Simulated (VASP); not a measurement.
A convergence study with VASP on Cs (space group Im-3m): a few settings are varied, all else stays as given below, so the limit is that of these other settings.

```yaml
crystal:
  lattice:
    - [-3.03475, 3.03475, 3.03475]
    - [3.03475, -3.03475, 3.03475]
    - [3.03475, 3.03475, -3.03475]
  atoms:
    - { symbol: Cs, position: [0.00000, 0.00000, 0.00000] }
```

These are PBEsol GGA, VASP's PBE PAW potentials (set 64) (plane waves; VASP 6.6.1) values and carry that method's errors. The last row used: 300 eV cut-off, 13×13×13 Γ-centred mesh, Fermi-Dirac smearing of 0.010 eV, potentials Cs_sv. E is the energy extrapolated to zero smearing, not the free energy; SIGMA is in eV.

| setting | E (eV/atom) | pressure (GPa) | irreducible k-points |
|---|---|---|---|
| SIGMA = 1.0 | -1.2521 | 0.21 | 84 |
| SIGMA = 0.5 | ___ | ___ | 84 |
| SIGMA = 0.3 | ___ | ___ | 84 |
| SIGMA = 0.2 | -0.9444 | -0.09 | 84 |
| SIGMA = 0.1 | -0.9426 | -0.09 | 84 |
| SIGMA = 0.05 | -0.9425 | -0.09 | 84 |
| SIGMA = 0.02 | -0.9426 | -0.09 | 84 |
| SIGMA = 0.01 | -0.9425 | -0.09 | 84 |

Task: Fill in the missing entries.

Result: 
- SIGMA = 0.3, E (eV/atom): -0.9463
- SIGMA = 0.3, pressure (GPa): -0.07
- SIGMA = 0.5, E (eV/atom): -0.9722
- SIGMA = 0.5, pressure (GPa): 0.00

VASP warned of too few bands at SIGMA = 1.0.

Left out are rungs that failed or repeat a setting and relaxations that didn't move; long series are thinned to 24 rows.

The structure is a typed Cs crystal (space group no. 229). The cell was not relaxed at this level. At SIGMA = 1.0 the highest band is partly occupied, so that row needs more bands and isn't a pure effect of smearing.
